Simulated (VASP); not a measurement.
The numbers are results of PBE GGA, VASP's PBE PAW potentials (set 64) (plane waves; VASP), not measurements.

VASP ran on this input.

POSCAR:
```
B in layer 4 of a Ge(100) film
1
    8.1458700000     0.0000000000     0.0000000000
    0.0000000000     8.1458700000     0.0000000000
    0.0000000000     0.0000000000    31.3220000000
Ge B H
43 1 16
Direct
  0.9998307010   0.9983446748   0.2730715372
  0.2514172966   0.9989690514   0.3175669462
  0.2508078264   0.2501367953   0.3631328391
  0.0004327197   0.2499536380   0.4088509158
  0.0001632707   0.9993701753   0.4550607410
  0.2462130457   0.0070182526   0.5026990404
  0.2215219102   0.2500758948   0.5522754708
  0.0000712568   0.0309922282   0.6309169337
  0.2416031425   0.0059679053   0.6804862277
  0.2489253243   0.2504744408   0.7277984209
  0.9999218790   0.5014054546   0.2730873854
  0.2514461859   0.5012891667   0.3175336944
  0.2536148415   0.7500437546   0.3640708464
  0.0006101149   0.7493690046   0.4089716047
  0.9998796352   0.5001983140   0.4551913423
  0.2462948041   0.4930293442   0.5028090438
  0.2474604629   0.7501297886   0.5463446060
  0.0007802877   0.7507487445   0.5934125752
  0.0007493077   0.4700758668   0.6308656862
  0.2417310836   0.4947636616   0.6804152119
  0.2413861754   0.7504598378   0.7235671979
  0.4998383343   0.9992662187   0.2721987959
  0.7487870452   0.9984267640   0.3175400008
  0.7495617187   0.2498138378   0.3631050452
  0.5004927870   0.2492565129   0.4094469526
  0.5000549134   0.0036459021   0.4575498965
  0.7543152705   0.0068903321   0.5027829581
  0.7784590815   0.2502185805   0.5524237433
  0.4997897717   0.2502714615   0.5906636172
  0.4998895013   0.0026252785   0.6375000424
  0.7581421562   0.0058604774   0.6804459344
  0.7511490960   0.2505662642   0.7276026323
  0.4998304815   0.5005944331   0.2721500607
  0.7485215527   0.5011407638   0.3174897648
  0.7472434775   0.7498014663   0.3641188233
  0.5003028081   0.7489654519   0.4120741624
  0.5002438661   0.4945070202   0.4575552208
  0.7538408458   0.4933309394   0.5028789246
  0.7532061139   0.7502992088   0.5464235927
  0.5003579321   0.7501159728   0.5919063249
  0.5000695450   0.4975825937   0.6375483576
  0.7587308138   0.4949088773   0.6802832440
  0.7576231446   0.7502137895   0.7234266104
  0.0001407123   0.2502979658   0.5913097336
  0.0000362265   0.1515016353   0.2435403075
  0.0001636243   0.8498657415   0.2421274641
  0.4010370575   0.2503967217   0.7574272062
  0.1000647154   0.2503094738   0.7586352683
  0.9999958478   0.6500080209   0.2421195661
  0.0002721018   0.3483911881   0.2435363992
  0.4034202474   0.7503042363   0.7496997830
  0.1038087413   0.7501930890   0.7578446806
  0.5000224867   0.1505299348   0.2419454542
  0.4997614900   0.8497649311   0.2414400079
  0.9001334977   0.2500336208   0.7586002182
  0.5990899075   0.2504499455   0.7572984265
  0.4999134934   0.6500420342   0.2414053077
  0.4997579348   0.3492118896   0.2419033290
  0.8951043212   0.7501129263   0.7576796061
  0.5956490655   0.7499235049   0.7495212700
```

INCAR:
```
# general
SYSTEM  = B in layer 4 of a Ge(100) film
PREC    = Normal
ENCUT   = 450
LREAL   = Auto
LASPH   = .TRUE.
SYMPREC = 1E-4

# electronic loop
EDIFF   = 1E-6
NELM    = 100
NELMIN  = 4
ALGO    = Normal
LMAXMIX = 4

# smearing
ISMEAR  = 0
SIGMA   = 0.05

# functional
GGA     = PE

# spin
ISPIN   = 2
MAGMOM  = 60*0.0167
NUPDOWN = 1

# output
LWAVE   = .FALSE.
LCHARG  = .FALSE.
LORBIT  = 11
LVHAR   = .TRUE.

# other
LDIPOL  = .TRUE.
IDIPOL  = 3
DIPOL   = 0.5 0.5 0.5
```

### KPOINTS
```
Automatic mesh
0
Gamma
3 3 1
0 0 0
```

POTCAR, in this order: Ge B H (PBE.64 set). Program: vasp_std. Read from the step before: WAVECAR.

Problem. What will the output report for the number of irreducible k-points (NKPTS), largest plane-wave count, number of space-group operations, FFT grid (NGX, NGY, NGZ)?

Solution. 
| Quantity | Result |
|---|---|
| number of irreducible k-points (NKPTS) | 5 |
| largest plane-wave count | 45112 |
| number of space-group operations | 1 |
| FFT grid (NGX, NGY, NGZ) | 42 × 42 × 168 |

The cell is a thin slab with vacuum, built from Ge (diamond).
